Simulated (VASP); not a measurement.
Computed with PBEsol GGA, VASP's PBE PAW potentials (set 64) (plane waves; VASP 6.6.1). For the alloy's cell: Numerical set-up: 400 eV cut-off, 10×10×3 Γ-centred mesh, tetrahedra with Blöchl corrections, potentials Hg Se Cd.

| end member | E (eV/atom) | V (Å³/atom) | gap (eV) |
|---|---|---|---|
| CdSe (zinc blende) | -3.0875 | 28.09 | 0.48 |
| HgSe (zinc blende) | -2.4052 | 28.98 | 0.00 |

An ordered cell with a fraction 0.25 of the second end member relaxes to

Cd₃HgSe₄ is taken in the trigonal space group R3m, hexagonal axes (No. 160), Pearson symbol hR8. Cell: a = b = 4.312 Å, c = 42.203 Å, α = β = 90.00°, γ = 120.00°. Hg on 3a sees 4 Se at 2.648–2.652 Å (tetrahedral). Se1 on 3a has 1 Cd at 2.634 Å and 3 Hg at 2.648 Å (tetrahedral). Se2 on 3a sees 4 Cd at 2.636–2.639 Å (tetrahedral). Se3 on 3a is surrounded by 4 Cd at 2.639 Å (tetrahedral). Se4 on 3a is coordinated by 3 Cd at 2.635 Å and 1 Hg at 2.652 Å (tetrahedral). Cd1 on 3a sees 4 Se at 2.634 Å (tetrahedral). Cd2 on 3a is coordinated by 4 Se at 2.639 Å (tetrahedral). Cd3 on 3a is surrounded by 4 Se at 2.635–2.639 Å (tetrahedral). (Neighbours: up to the widest gap in distance over summed covalent radii, below 1.35, at either atom; cation-cation and far metal-metal contacts left out.)
(The calculation used a cell of 8 atoms; values per cell refer to that cell.)

Unless said otherwise, spin-orbit coupling is left out, though it shifts the bands of the heavy elements here.

Problem. Estimate the mixing energy, the deviation from a linear volume and the gap.

Solution. Its energy is -2.9153 eV/atom, so the mixing energy is 2 meV/atom. The volume of 28.32 Å³/atom lies +0.0 % from the linear mean. The cell is without a gap at this level.
